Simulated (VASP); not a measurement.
Calculation: PBEsol GGA, VASP's PBE PAW potentials (set 64) (plane waves; VASP 6.6.1).

VASP ran on this input.

File KPOINTS:
```
Automatic mesh
0
Gamma
7 7 7
0 0 0
```

POSCAR:
```
V3Ge
9.3936430
  0.4999999800   0.0000000000   0.0000000000
  0.0000000000   0.4999999800   0.0000000000
  0.0000000000   0.0000000000   0.4999999800
Ge V
2 6
Cartesian
  0.0000000000   0.0000000000   0.0000000000
  0.2499999900   0.2499999900   0.2499999900
  0.1249999950   0.0000000000   0.2499999900
  0.2499999900   0.3749999850   0.0000000000
  0.3749999850   0.0000000000   0.2499999900
  0.2499999900   0.1249999950   0.0000000000
  0.0000000000   0.2499999900   0.3749999850
  0.0000000000   0.2499999900   0.1249999950
```

**INCAR**
```
ALGO = Normal
EDIFF = 1E-7
ENCUT = 400
GGA = PS
ISIF = 2
ISMEAR = -5
ISPIN = 2
LASPH = T
LCHARG = T
LMAXMIX = 4
LORBIT = 11
LREAL = F
LWAVE = F
MAGMOM = 2*-0.0 6*0.1
NEDOS = 601
NELM = 100
PREC = Accurate
SYSTEM = V3Ge
```

POTCAR, in this order: Ge_d V_sv (PBE.64 set). Program: vasp_std.

The resulting files:

OSZICAR:
```
       N       E                     dE             d eps       ncg     rms          rms(c)
DAV:   1     0.150742547580E+04    0.15074E+04   -0.49498E+04  6912   0.306E+03
DAV:   2     0.119676575771E+03   -0.13877E+04   -0.13575E+04  5040   0.853E+02
DAV:   3    -0.685886490839E+02   -0.18827E+03   -0.18258E+03  5825   0.242E+02
DAV:   4    -0.799762390054E+02   -0.11388E+02   -0.11186E+02  6112   0.649E+01
DAV:   5    -0.803379813954E+02   -0.36174E+00   -0.36035E+00  6353   0.125E+01    0.521E+01
DAV:   6    -0.710892260317E+02    0.92488E+01   -0.62466E+01  5645   0.419E+01    0.580E+00
DAV:   7    -0.708339971479E+02    0.25523E+00   -0.25835E+00  6224   0.114E+01    0.558E+00
DAV:   8    -0.707527602338E+02    0.81237E-01   -0.49273E-01  6717   0.341E+00    0.818E-01
DAV:   9    -0.707471037323E+02    0.56565E-02   -0.31604E-02  6304   0.137E+00    0.391E-01
DAV:  10    -0.707463503350E+02    0.75340E-03   -0.12596E-02  6552   0.908E-01    0.276E-01
DAV:  11    -0.707465432746E+02   -0.19294E-03   -0.96270E-04  6568   0.220E-01    0.127E-01
DAV:  12    -0.707470143082E+02   -0.47103E-03   -0.37555E-04  5995   0.763E-02    0.436E-02
DAV:  13    -0.707468997811E+02    0.11453E-03   -0.11445E-04  6336   0.467E-02    0.224E-02
DAV:  14    -0.707468814048E+02    0.18376E-04   -0.89355E-06  6095   0.137E-02    0.114E-02
DAV:  15    -0.707468735370E+02    0.78677E-05   -0.10617E-06  5480   0.491E-03    0.438E-03
DAV:  16    -0.707468744265E+02   -0.88949E-06   -0.11143E-07  3409   0.249E-03    0.145E-03
DAV:  17    -0.707468760002E+02   -0.15737E-05   -0.28419E-08  3311   0.161E-03    0.672E-04
DAV:  18    -0.707468766596E+02   -0.65939E-06   -0.14996E-08  3283   0.101E-03    0.150E-04
DAV:  19    -0.707468767427E+02   -0.83128E-07   -0.42333E-09  3297   0.484E-04
   1 F= -.70746877E+02 E0= -.70746877E+02  d E =0.000000E+00  mag=     1.2292
```

### OUTCAR
```
------------------------ aborting loop because EDIFF is reached ----------------------------------------
  FORCE on cell =-STRESS in cart. coord.  units (eV):
  Direction    XX          YY          ZZ          XY          YZ          ZX
  --------------------------------------------------------------------------------------
  Total        0.0460362      0.0460362      0.0460362     -0.0000000      0.0000000     -0.0000000
  in kB        0.7118660      0.7118660      0.7118660     -0.0000000      0.0000000     -0.0000000
  external PRESSURE =       0.7118660 kB  Pullay stress =       0.0000000 kB
  volume of cell :      103.61
      direct lattice vectors                 reciprocal lattice vectors
     4.696821312  0.000000000  0.000000000     0.212909952  0.000000000  0.000000000
     0.000000000  4.696821312  0.000000000     0.000000000  0.212909952  0.000000000
     0.000000000  0.000000000  4.696821312     0.000000000  0.000000000  0.212909952
 POSITION                                       TOTAL-FORCE (eV/Angst)
 -----------------------------------------------------------------------------------
      0.00000      0.00000      0.00000         0.000000      0.000000     -0.000000
      2.34841      2.34841      2.34841         0.000000      0.000000     -0.000000
      1.17421      0.00000      2.34841        -0.000000     -0.000000      0.000000
      2.34841      3.52262      0.00000         0.000000      0.000000      0.000000
      3.52262      0.00000      2.34841         0.000000      0.000000      0.000000
      2.34841      1.17421      0.00000        -0.000000      0.000000      0.000000
      0.00000      2.34841      3.52262        -0.000000      0.000000      0.000000
      0.00000      2.34841      1.17421         0.000000     -0.000000     -0.000000
 -----------------------------------------------------------------------------------
    total drift:                                0.000000     -0.000000      0.000000
  FREE ENERGIE OF THE ION-ELECTRON SYSTEM (eV)
  ---------------------------------------------------
  free  energy   TOTEN  =       -70.7468767427 eV

  energy  without entropy=      -70.7468767427  energy(sigma->0) =      -70.74687674

 total charge

# of ion       s       p       d       tot
------------------------------------------
    1        1.084   1.453  10.096  12.634
    2        1.084   1.453  10.096  12.634
    3        2.299   6.239   3.187  11.725
    4        2.299   6.239   3.187  11.725
    5        2.299   6.239   3.187  11.725
    6        2.299   6.239   3.187  11.725
    7        2.299   6.239   3.187  11.725
    8        2.299   6.239   3.187  11.725
--------------------------------------------------
tot         15.965  40.343  39.311  95.619

 magnetization (x)

# of ion       s       p       d       tot
------------------------------------------
    1       -0.002  -0.005   0.007  -0.001
    2       -0.002  -0.005   0.007  -0.001
    3        0.001   0.010   0.161   0.172
    4        0.001   0.010   0.161   0.172
    5        0.001   0.010   0.161   0.172
    6        0.001   0.010   0.161   0.172
    7        0.001   0.010   0.161   0.172
    8        0.001   0.010   0.161   0.172
--------------------------------------------------
tot          0.004   0.048   0.978   1.030
```
(Selected blocks of OUTCAR.)

For a metal the tetrahedron method with Blöchl corrections gives inexact stress and forces.

The structure comes from a measured V3Ge entry (Pm-3n) of the Crystallography Open Database, whose conditions weren't checked. It was relaxed first.

Measured V3Ge is a superconductor without magnetic order. The small ferromagnetic moment here (1.23 μB per cell) belongs to this functional and the 7×7×7 mesh; neither a denser mesh nor a non-magnetic run is shown for comparison.
